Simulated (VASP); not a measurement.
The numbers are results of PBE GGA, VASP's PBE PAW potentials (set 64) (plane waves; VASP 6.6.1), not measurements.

Input for VASP

File KPOINTS:
```
Automatic mesh
0
Gamma
6 6 6
0 0 0
```

File POSCAR:
```
GaSe
1
    1.9075451959     1.1013218155     8.7973555810
   -1.9075451959     1.1013218155     8.7973555810
    0.0000000000    -2.2026436310     8.7973555810
Ga Se
2 2
Direct
  0.9530828483   0.9530828483   0.9530828483
  0.0465865795   0.0465865795   0.0465865795
  0.2420157425   0.2420157425   0.2420157425
  0.4243278299   0.4243278299   0.4243278299
```

**INCAR**
```
ALGO = Normal
EDIFF = 1E-6
ENCUT = 400
GGA = PE
ISMEAR = 0
LASPH = .TRUE.
LCHARG = .FALSE.
LMAXMIX = 4
LREAL = .FALSE.
LWAVE = .TRUE.
NELM = 100
PREC = Accurate
SIGMA = 0.05
SYSTEM = GaSe
```

POTCAR, in this order: Ga_d Se (PBE.64 set). Program: vasp_std.

Output

**OUTCAR**
```
 ion  position               nearest neighbor table
   1  0.953  0.953  0.953-   2 2.47   3 2.49   3 2.49   3 2.49
   2  0.047  0.047  0.047-   1 2.47   4 2.50   4 2.50   4 2.50
   3  0.242  0.242  0.242-   1 2.49   1 2.49   1 2.49
   4  0.424  0.424  0.424-   2 2.50   2 2.50   2 2.50
  LATTYP: Found a trigonal (rhomboedric) cell.
 ALAT       =     9.0689086242
 COS(alpha) =     0.9115149981
 Subroutine PRICEL returns:
 Original cell was already a primitive cell.
 Subroutine GETGRP returns: Found  6 space group operations
The static configuration has the point symmetry C_3v.
The dynamic configuration has the point symmetry C_3v.
 Subroutine INISYM returns: Found  6 space group operations
 Subroutine IBZKPT returns following result:
 Found     32 irreducible k-points:

 Following reciprocal coordinates:
            Coordinates               Weight
  0.000000  0.000000  0.000000      1.000000
  0.166667 -0.000000  0.000000      6.000000
  0.333333 -0.000000  0.000000      6.000000
  0.500000  0.000000  0.000000      3.000000
  0.166667  0.166667  0.000000      6.000000
  0.333333  0.166667  0.000000     12.000000
...
```

File OSZICAR:
```
       N       E                     dE             d eps       ncg     rms          rms(c)
DAV:   1     0.250679659220E+03    0.25068E+03   -0.16013E+04  1486   0.186E+03
DAV:   2     0.132735793894E+02   -0.23741E+03   -0.23309E+03  1648   0.428E+02
DAV:   3    -0.145591014356E+02   -0.27833E+02   -0.27464E+02  1829   0.124E+02
DAV:   4    -0.154134716492E+02   -0.85437E+00   -0.85348E+00  1772   0.240E+01
DAV:   5    -0.154293468034E+02   -0.15875E-01   -0.15869E-01  1916   0.290E+00    0.496E+00
DAV:   6    -0.151974127792E+02    0.23193E+00   -0.51536E-01  2027   0.130E+01    0.309E+00
DAV:   7    -0.151659845578E+02    0.31428E-01   -0.25745E-01  1626   0.328E+00    0.860E-01
DAV:   8    -0.151678411044E+02   -0.18565E-02   -0.32168E-02  1787   0.210E+00    0.256E-01
DAV:   9    -0.151688449897E+02   -0.10039E-02   -0.50367E-03  1682   0.948E-01    0.982E-02
DAV:  10    -0.151688780648E+02   -0.33075E-04   -0.69843E-04  1850   0.363E-01    0.394E-02
DAV:  11    -0.151689931668E+02   -0.11510E-03   -0.21857E-04  1668   0.342E-01    0.166E-02
DAV:  12    -0.151690099711E+02   -0.16804E-04   -0.45438E-05  1825   0.252E-01    0.137E-02
DAV:  13    -0.151690160460E+02   -0.60749E-05   -0.21491E-05  2032   0.420E-02    0.735E-03
DAV:  14    -0.151690164077E+02   -0.36168E-06   -0.23549E-06  1503   0.236E-02
   1 F= -.15169016E+02 E0= -.15169016E+02  d E =-.863539E-15
```

File OUTCAR:
```
------------------------ aborting loop because EDIFF is reached ----------------------------------------
  FORCE on cell =-STRESS in cart. coord.  units (eV):
  Direction    XX          YY          ZZ          XY          YZ          ZX
  --------------------------------------------------------------------------------------
  Total        0.0463555      0.0463555      0.0188260      0.0000000      0.0000000      0.0000000
  in kB        0.6697608      0.6697609      0.2720048      0.0000000      0.0000000      0.0000000
  external PRESSURE =       0.5371755 kB  Pullay stress =       0.0000000 kB
  volume of cell :      110.89
      direct lattice vectors                 reciprocal lattice vectors
     1.907545196  1.101321815  8.797355581     0.262116987  0.151333302  0.037890174
    -1.907545196  1.101321815  8.797355581    -0.262116987  0.151333302  0.037890174
     0.000000000 -2.202643631  8.797355581     0.000000000 -0.302666604  0.037890174
  FREE ENERGIE OF THE ION-ELECTRON SYSTEM (eV)
  ---------------------------------------------------
  free  energy   TOTEN  =       -15.1690164077 eV

  energy  without entropy=      -15.1690164077  energy(sigma->0) =      -15.16901641
```
(Selected blocks of OUTCAR.)

Without a dispersion term in the relaxation, distances and binding between the weakly bound layers, chains or molecules are unreliable, and so is what depends on them.

The structure comes from a computed database's GaSe entry (R3m); how it stands against other phases isn't given here. It was relaxed first.
